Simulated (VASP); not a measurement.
OSZICAR of a VASP run on YN (rock salt):

**OSZICAR**
```
       N       E                     dE             d eps       ncg     rms          rms(c)
DAV:   1     0.575354861902E+02    0.57535E+02   -0.88654E+03  1128   0.136E+03
DAV:   2    -0.152702569778E+02   -0.72806E+02   -0.67531E+02  1496   0.252E+02
DAV:   3    -0.183898512465E+02   -0.31196E+01   -0.30955E+01  1480   0.465E+01
DAV:   4    -0.184908239901E+02   -0.10097E+00   -0.10093E+00  1456   0.783E+00
DAV:   5    -0.184933196457E+02   -0.24957E-02   -0.24956E-02  1436   0.102E+00    0.328E+01
DAV:   6    -0.151573795284E+02    0.33359E+01   -0.16894E+01  1340   0.299E+01    0.333E+01
DAV:   7    -0.150017306270E+02    0.15565E+00   -0.12601E+00  1416   0.854E+00    0.244E+01
DAV:   8    -0.149906437522E+02    0.11087E-01   -0.28261E-01  1336   0.499E+00    0.819E+00
DAV:   9    -0.149780486185E+02    0.12595E-01   -0.52464E-02  1444   0.182E+00    0.748E-01
DAV:  10    -0.149781421236E+02   -0.93505E-04   -0.67282E-04  1360   0.275E-01    0.610E-01
DAV:  11    -0.149782956762E+02   -0.15355E-03   -0.78770E-04  1316   0.305E-01    0.702E-02
DAV:  12    -0.149782958862E+02   -0.20993E-06   -0.69240E-05  1348   0.819E-02    0.124E-01
DAV:  13    -0.149782955067E+02    0.37951E-06   -0.41669E-06  1552   0.189E-02    0.308E-02
DAV:  14    -0.149782952195E+02    0.28720E-06   -0.65924E-07  1368   0.798E-03    0.160E-02
DAV:  15    -0.149782949435E+02    0.27598E-06   -0.48333E-07  1288   0.724E-03    0.137E-03
DAV:  16    -0.149782949644E+02   -0.20947E-07   -0.10314E-08   636   0.119E-03
   1 F= -.14978295E+02 E0= -.14978295E+02  d E =0.000000E+00
```

**Question.** Which electronic solver shows in the log?

**Answer.** It is blocked Davidson (ALGO = Normal, or the opening steps of other solvers). The INCAR had ALGO = Normal.

**Question.** Can the final energy be trusted as converged?

**Answer.** Self-consistency was reached. It stopped with EDIFF = 1E-7, NELM = 100 (vdW-DF-cx, plane waves, VASP's PBE PAW potentials (set 64)).

The compound is YN in the rock salt structure. It was relaxed first.
